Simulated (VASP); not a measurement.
Computed with r2SCAN meta-GGA, VASP's PBE PAW potentials (set 64) (plane waves; VASP).

VASP input:

KPOINTS:
```
Automatic mesh
0
Gamma
5 5 3
0 0 0
```

**POSCAR**
```
SrBrF
1
    4.1799661567     0.0000000000     0.0000000000
    0.0000000000     4.1799661567     0.0000000000
    0.0000000000     0.0000000000     7.3134353374
Sr Br F
2 2 2
Direct
  0.0000000000   0.5000000000   0.8138342455
  0.5000000000   0.0000000000   0.1861657545
  0.5000000000   0.0000000000   0.6473245388
  0.0000000000   0.5000000000   0.3526754612
  0.5000000000   0.5000000000   0.0000000000
  0.0000000000   0.0000000000   0.0000000000
```

**INCAR**
```
# general
SYSTEM =SrBrF
PREC   =Accurate
ENCUT  =520
LREAL  =.FALSE.
LASPH  =.TRUE.

# electronic loop
EDIFF  =1E-6
NELM   =100
ALGO   =Normal
LMAXMIX=4
LMIXTAU=.TRUE.

# smearing
ISMEAR =0
SIGMA  =0.05

# functional
METAGGA=R2SCAN

# ions
IBRION =2
NSW    =60
ISIF   =3
EDIFFG =-0.02

# output
LWAVE  =.FALSE.
LCHARG =.FALSE.
```

POTCAR, in this order: Sr_sv Br F (PBE.64 set). Program: vasp_std.

The run wrote:

### OUTCAR
```
 ion  position               nearest neighbor table
   1  0.000  0.500  0.814-   5 2.49   6 2.49   6 2.49   5 2.49   3 3.20   3 3.20   3 3.20   3 3.20
                             4 3.37   4 3.94   2 4.02   2 4.02   2 4.02   2 4.02
   2  0.500  0.000  0.186-   5 2.49   6 2.49   5 2.49   6 2.49   4 3.20   4 3.20   4 3.20   4 3.20
                             3 3.37   3 3.94   1 4.02   1 4.02   1 4.02   1 4.02
   3  0.500  0.000  0.647-   1 3.20   1 3.20   1 3.20   1 3.20   2 3.37   2 3.94
   4  0.000  0.500  0.353-   2 3.20   2 3.20   2 3.20   2 3.20   1 3.37   1 3.94
   5  0.500  0.500  0.000-   1 2.49   2 2.49   2 2.49   1 2.49
   6  0.000  0.000  0.000-   1 2.49   2 2.49   1 2.49   2 2.49
  LATTYP: Found a simple tetragonal cell.
 ALAT       =     4.1799661567
 C/A-ratio  =     1.7496398447
 Subroutine PRICEL returns:
 Original cell was already a primitive cell.
 Subroutine GETGRP returns: Found 16 space group operations
The static configuration has the point symmetry D_2d.
 The point group associated with its full space group is D_4h.
The dynamic configuration has the point symmetry D_2d.
 Subroutine INISYM returns: Found 16 space group operations
 Subroutine IBZKPT returns following result:
 Found     12 irreducible k-points:

 Following reciprocal coordinates:
            Coordinates               Weight
  0.000000  0.000000  0.000000      1.000000
  0.200000  0.000000  0.000000      4.000000
  0.400000  0.000000  0.000000      4.000000
  0.200000  0.200000  0.000000      4.000000
  0.400000  0.200000  0.000000      8.000000
  0.400000  0.400000  0.000000      4.000000
  0.000000  0.000000  0.333333      2.000000
  0.200000  0.000000  0.333333      8.000000
  0.400000  0.000000  0.333333      8.000000
  0.200000  0.200000  0.333333      8.000000
  0.400000  0.200000  0.333333     16.000000
  0.400000  0.400000  0.333333      8.000000
   k-points           NKPTS =     12   k-points in BZ     NKDIM =     12   number of bands    NBANDS=     28
   number of dos      NEDOS =    301   number of ions     NIONS =      6
   total plane-waves  NPLWV =  55296
   dimension x,y,z NGX =    32 NGY =   32 NGZ =   54
   dimension x,y,z NGXF=    64 NGYF=   64 NGZF=  108
   ions per type =               2   2   2
   PREC   = accura    normal or accurate (medium, high low for compatibility)
   ISTART =      0    job   : 0-new  1-cont  2-samecut
   ICHARG =      2    charge: 1-file 2-atom 10-const
   ISPIN  =      1    spin polarized calculation?
   LNONCOLLINEAR =      F non collinear calculations
   LSORBIT =      F    spin-orbit coupling
   INIWAV =      1    electr: 0-lowe 1-rand  2-diag
   ENCUT  =  520.0 eV  38.22 Ry    6.18 a.u.   7.77  7.77 13.60*2*pi/ulx,y,z
   NELM   =    100;   NELMIN=  2; NELMDL= -5     # of ELM steps
   EDIFF  = 0.1E-05   stopping-criterion for ELM
   LREAL  =      F    real-space projection
   NLSPLINE    = F    spline interpolate recip. space projectors
   LMAXMIX     =    4 max onsite mixed and CHGCAR
   VOSKOWN=      0    Vosko Wilk Nusair interpolation
   EDIFFG = -.2E-01   stopping-criterion for IOM
   NSW    =     60    number of steps for IOM
   NBLOCK =      1;   KBLOCK =     60    inner block; outer block
   IBRION =      2    ionic relax: 0-MD 1-quasi-New 2-CG
   NFREE  =      1    steps in history (QN), initial steepest desc. (CG)
   ISIF   =      3    stress and relaxation
   ISYM   =      2    0-nonsym 1-usesym 2-fastsym
   TEIN   =    0.0    initial temperature
   TEBEG  =    0.0;   TEEND  =   0.0 temperature during run
   SMASS  =  -3.00    Nose mass-parameter (am)
   PSTRESS=    0.0 pullay stress
   NELECT =      48.0000    total number of electrons
   EFERMI =   0.00;   METHOD = LEGACY
   ISMEAR =     0;   SIGMA  =   0.05  broadening in eV -4-tet -1-fermi 0-gaus
   IALGO  =     38    algorithm
   LDIAG  =      T    sub-space diagonalisation (order eigenvalues)
   IMIX   =      4    mixing-type and parameters
     AMIX     =   0.40;   BMIX     =  1.00
     AMIX_MAG =   1.60;   BMIX_MAG =  1.00
...
```

### OSZICAR
```
...
DAV:   1     0.281777218339E+03    0.28178E+03   -0.24422E+04   672   0.161E+03
DAV:   2    -0.738584489723E+02   -0.35564E+03   -0.34838E+03   904   0.354E+02
DAV:   3    -0.977015470202E+02   -0.23843E+02   -0.23784E+02   940   0.879E+01
DAV:   4    -0.988273240526E+02   -0.11258E+01   -0.11232E+01  1048   0.137E+01
DAV:   5    -0.988434938817E+02   -0.16170E-01   -0.16167E-01   844   0.157E+00    0.196E+01
DAV:   6    -0.892347610104E+02    0.96087E+01   -0.67989E+00   876   0.147E+01    0.141E+01
DAV:   7    -0.819405745289E+02    0.72942E+01   -0.30881E+00   760   0.123E+01    0.309E+00
DAV:   8    -0.864235724701E+02   -0.44830E+01   -0.25564E+00   748   0.109E+01    0.345E+00
DAV:   9    -0.829248095798E+02    0.34988E+01   -0.90911E-01   696   0.814E+00    0.133E+00
DAV:  10    -0.830286729059E+02   -0.10386E+00   -0.42160E-01   772   0.571E+00    0.630E-01
DAV:  11    -0.829676075555E+02    0.61065E-01   -0.29591E-01   708   0.480E+00    0.701E-01
DAV:  12    -0.831669093344E+02   -0.19930E+00   -0.68886E-02   736   0.217E+00    0.418E-01
DAV:  13    -0.831736263918E+02   -0.67171E-02   -0.11960E-01   676   0.316E+00    0.358E-01
DAV:  14    -0.832365596473E+02   -0.62933E-01   -0.32813E-02   688   0.179E+00    0.129E-01
DAV:  15    -0.832364092718E+02    0.15038E-03   -0.64277E-04   856   0.187E-01    0.857E-02
DAV:  16    -0.832367286866E+02   -0.31941E-03   -0.13067E-03   740   0.301E-01    0.548E-02
DAV:  17    -0.832367083137E+02    0.20373E-04   -0.15372E-04   768   0.856E-02    0.195E-02
DAV:  18    -0.832368438579E+02   -0.13554E-03   -0.13313E-04   724   0.113E-01    0.203E-02
DAV:  19    -0.832368805608E+02   -0.36703E-04   -0.12755E-05   756   0.294E-02    0.236E-02
DAV:  20    -0.832369587463E+02   -0.78185E-04   -0.40794E-05   736   0.540E-02    0.686E-03
DAV:  21    -0.832369539743E+02    0.47720E-05   -0.41215E-06   740   0.196E-02    0.715E-03
DAV:  22    -0.832369612071E+02   -0.72328E-05   -0.88464E-06   728   0.246E-02    0.278E-03
DAV:  23    -0.832369614605E+02   -0.25340E-06   -0.53774E-07   472   0.581E-03
   1 F= -.83236961E+02 E0= -.83236961E+02  d E =-.832370E+02
       N       E                     dE             d eps       ncg     rms          rms(c)
DAV:   1    -0.835376102587E+02   -0.30065E+00   -0.73436E+00   688   0.186E+01    0.444E+00
DAV:   2    -0.832891923141E+02    0.24842E+00   -0.97092E-01   764   0.622E+00    0.122E+00
DAV:   3    -0.832412680233E+02    0.47924E-01   -0.75163E-02   772   0.180E+00    0.700E-01
DAV:   4    -0.832451343759E+02   -0.38664E-02   -0.32453E-02   900   0.153E+00    0.420E-01
DAV:   5    -0.832059315754E+02    0.39203E-01   -0.20866E-02   680   0.152E+00    0.267E-01
DAV:   6    -0.832476794429E+02   -0.41748E-01   -0.18803E-02   672   0.139E+00    0.104E-01
DAV:   7    -0.832531224449E+02   -0.54430E-02   -0.25553E-03  1108   0.406E-01    0.616E-02
DAV:   8    -0.832532751717E+02   -0.15273E-03   -0.85343E-05   828   0.534E-02    0.582E-02
DAV:   9    -0.832534340728E+02   -0.15890E-03   -0.26743E-05   780   0.387E-02    0.412E-02
DAV:  10    -0.832541929351E+02   -0.75886E-03   -0.42028E-04   700   0.181E-01    0.202E-02
DAV:  11    -0.832542355333E+02   -0.42598E-04   -0.25269E-05   808   0.409E-02    0.148E-02
DAV:  12    -0.832542354824E+02    0.50939E-07   -0.71721E-07   476   0.623E-03
   2 F= -.83254235E+02 E0= -.83254235E+02  d E =-.172740E-01
       N       E                     dE             d eps       ncg     rms          rms(c)
DAV:   1    -0.832590231164E+02   -0.47876E-02   -0.11373E-01   696   0.232E+00    0.576E-01
DAV:   2    -0.832550492186E+02    0.39739E-02   -0.15017E-02   760   0.798E-01    0.147E-01
DAV:   3    -0.832543876754E+02    0.66154E-03   -0.11633E-03   748   0.224E-01    0.713E-02
DAV:   4    -0.832543584276E+02    0.29248E-04   -0.59706E-04   912   0.201E-01    0.460E-02
DAV:   5    -0.832542853014E+02    0.73126E-04   -0.23053E-04   728   0.155E-01    0.288E-02
DAV:   6    -0.832543904944E+02   -0.10519E-03   -0.20072E-04   680   0.137E-01    0.111E-02
DAV:   7    -0.832545371042E+02   -0.14661E-03   -0.43429E-05  1048   0.571E-02    0.561E-03
DAV:   8    -0.832545473973E+02   -0.10293E-04   -0.73573E-06   724   0.228E-02    0.358E-03
DAV:   9    -0.832545488832E+02   -0.14859E-05   -0.31687E-06   536   0.174E-02    0.148E-03
DAV:  10    -0.832545505574E+02   -0.16742E-05   -0.84036E-07   416   0.929E-03    0.537E-04
DAV:  11    -0.832545506053E+02   -0.47830E-07   -0.28671E-07   380   0.469E-03
   3 F= -.83254551E+02 E0= -.83254551E+02  d E =-.175891E-01
       N       E                     dE             d eps       ncg     rms          rms(c)
DAV:   1    -0.832546382022E+02   -0.87645E-04   -0.22458E-03   696   0.326E-01    0.807E-02
DAV:   2    -0.832545618679E+02    0.76334E-04   -0.29760E-04   760   0.112E-01    0.208E-02
DAV:   3    -0.832545492043E+02    0.12664E-04   -0.23242E-05   756   0.319E-02    0.104E-02
DAV:   4    -0.832545480722E+02    0.11320E-05   -0.11672E-05   904   0.283E-02    0.654E-03
DAV:   5    -0.832545448365E+02    0.32358E-05   -0.47330E-06   684   0.223E-02    0.419E-03
DAV:   6    -0.832545467111E+02   -0.18746E-05   -0.38209E-06   600   0.194E-02    0.149E-03
DAV:   7    -0.832545489430E+02   -0.22319E-05   -0.65005E-07   424   0.772E-03    0.862E-04
DAV:   8    -0.832545488917E+02    0.51282E-07   -0.58010E-07   364   0.602E-03
   4 F= -.83254549E+02 E0= -.83254549E+02  d E =-.175874E-01
       N       E                     dE             d eps       ncg     rms          rms(c)
DAV:   1    -0.832548968535E+02   -0.34791E-03   -0.61966E-02   672   0.139E+00    0.135E-01
DAV:   2    -0.832549848820E+02   -0.88029E-04   -0.27137E-03   724   0.359E-01    0.609E-02
DAV:   3    -0.832550930033E+02   -0.10812E-03   -0.18167E-04   912   0.974E-02    0.315E-02
DAV:   4    -0.832550707838E+02    0.22219E-04   -0.41179E-05   728   0.528E-02    0.108E-02
DAV:   5    -0.832550913004E+02   -0.20517E-04   -0.23943E-05   812   0.410E-02    0.671E-03
DAV:   6    -0.832550920231E+02   -0.72269E-06   -0.28067E-06   612   0.145E-02
   5 F= -.83255092E+02 E0= -.83255092E+02  d E =-.543131E-03
       N       E                     dE             d eps       ncg     rms          rms(c)
DAV:   1    -0.832542297144E+02    0.86159E-03   -0.48366E-01   672   0.389E+00    0.373E-01
DAV:   2    -0.832549493986E+02   -0.71968E-03   -0.21115E-02   724   0.998E-01    0.170E-01
DAV:   3    -0.832557602296E+02   -0.81083E-03   -0.14120E-03   904   0.269E-01    0.880E-02
DAV:   4    -0.832555958315E+02    0.16440E-03   -0.31750E-04   732   0.146E-01    0.302E-02
DAV:   5    -0.832557525468E+02   -0.15672E-03   -0.18495E-04   812   0.113E-01    0.187E-02
DAV:   6    -0.832557636780E+02   -0.11131E-04   -0.23557E-05   804   0.404E-02    0.107E-02
DAV:   7    -0.832557603100E+02    0.33680E-05   -0.60861E-06   700   0.226E-02    0.351E-03
DAV:   8    -0.832557636751E+02   -0.33651E-05   -0.60937E-06   700   0.232E-02    0.141E-03
DAV:   9    -0.832557649326E+02   -0.12574E-05   -0.79887E-07   448   0.897E-03    0.734E-04
DAV:  10    -0.832557648487E+02    0.83837E-07   -0.16942E-07   384   0.307E-03
   6 F= -.83255765E+02 E0= -.83255765E+02  d E =-.121596E-02
       N       E                     dE             d eps       ncg     rms          rms(c)
DAV:   1    -0.832558799511E+02   -0.11502E-03   -0.24954E-02   688   0.742E-01    0.898E-02
DAV:   2    -0.832559006396E+02   -0.20689E-04   -0.89907E-04   792   0.153E-01    0.370E-02
DAV:   3    -0.832559068594E+02   -0.62197E-05   -0.51396E-05   736   0.490E-02    0.213E-02
DAV:   4    -0.832558968170E+02    0.10042E-04   -0.28122E-05   928   0.404E-02    0.680E-03
DAV:   5    -0.832559057852E+02   -0.89682E-05   -0.14772E-05   700   0.318E-02    0.446E-03
DAV:   6    -0.832559076766E+02   -0.18914E-05   -0.21304E-06   560   0.122E-02    0.227E-03
DAV:   7    -0.832559082811E+02   -0.60446E-06   -0.42982E-07   420   0.534E-03
   7 F= -.83255908E+02 E0= -.83255908E+02  d E =-.143432E-03
```

### OUTCAR
```
------------------------ aborting loop because EDIFF is reached ----------------------------------------
  FORCE on cell =-STRESS in cart. coord.  units (eV):
  Direction    XX          YY          ZZ          XY          YZ          ZX
  --------------------------------------------------------------------------------------
  Total        0.0009530      0.0009530      0.0367318      0.0000000      0.0000000      0.0000000
  in kB        0.0115991      0.0115991      0.4470534      0.0000000      0.0000000      0.0000000
  external PRESSURE =       0.1567506 kB  Pullay stress =       0.0000000 kB
  volume of cell :      131.64
      direct lattice vectors                 reciprocal lattice vectors
     4.225723461  0.000000000  0.000000000     0.236645869  0.000000000  0.000000000
     0.000000000  4.225723461  0.000000000     0.000000000  0.236645869  0.000000000
     0.000000000  0.000000000  7.372100198    -0.000000000 -0.000000000  0.135646556
 POSITION                                       TOTAL-FORCE (eV/Angst)
 -----------------------------------------------------------------------------------
      0.00000      2.11286      6.01014         0.000000      0.000000     -0.006126
      2.11286      0.00000      1.36196         0.000000     -0.000000      0.006126
      2.11286      0.00000      4.78185         0.000000      0.000000      0.018779
      0.00000      2.11286      2.59025         0.000000     -0.000000     -0.018779
      2.11286      2.11286      7.37210         0.000000     -0.000000      0.000000
      0.00000      0.00000      7.37210        -0.000000      0.000000      0.000000
 -----------------------------------------------------------------------------------
    total drift:                                0.000000      0.000000      0.000000
  FREE ENERGIE OF THE ION-ELECTRON SYSTEM (eV)
  ---------------------------------------------------
  free  energy   TOTEN  =       -83.2559082811 eV

  energy  without entropy=      -83.2559082811  energy(sigma->0) =      -83.25590828

 reached required accuracy - stopping structural energy minimisation
```
(Selected blocks of OUTCAR.)

CONTCAR:
```
SrBrF
   1.00000000000000
     4.2257234612473153    0.0000000000000000    0.0000000000000000
     0.0000000000000000    4.2257234612473153    0.0000000000000000
     0.0000000000000000    0.0000000000000000    7.3721001976375922
  Sr              Br              F
     2     2     2
Direct
     0.0000000000000000    0.5000000000000000    0.8152552751424066
     0.5000000000000000    0.0000000000000000    0.1847447248575934
     0.5000000000000000    0.0000000000000000    0.6486419536625054
     0.0000000000000000    0.5000000000000000    0.3513580463374946
     0.5000000000000000    0.5000000000000000    1.0000000000000000
     0.0000000000000000    0.0000000000000000    1.0000000000000000
```

Energy and stress use the plane-wave basis of the starting cell.

The structure comes from a computed database's SrBrF entry (P4/nmm); how it stands against other phases isn't given here. This run relaxes it. Symmetry was kept, so distortions that lower it aren't found. The start is the result of an earlier pass.
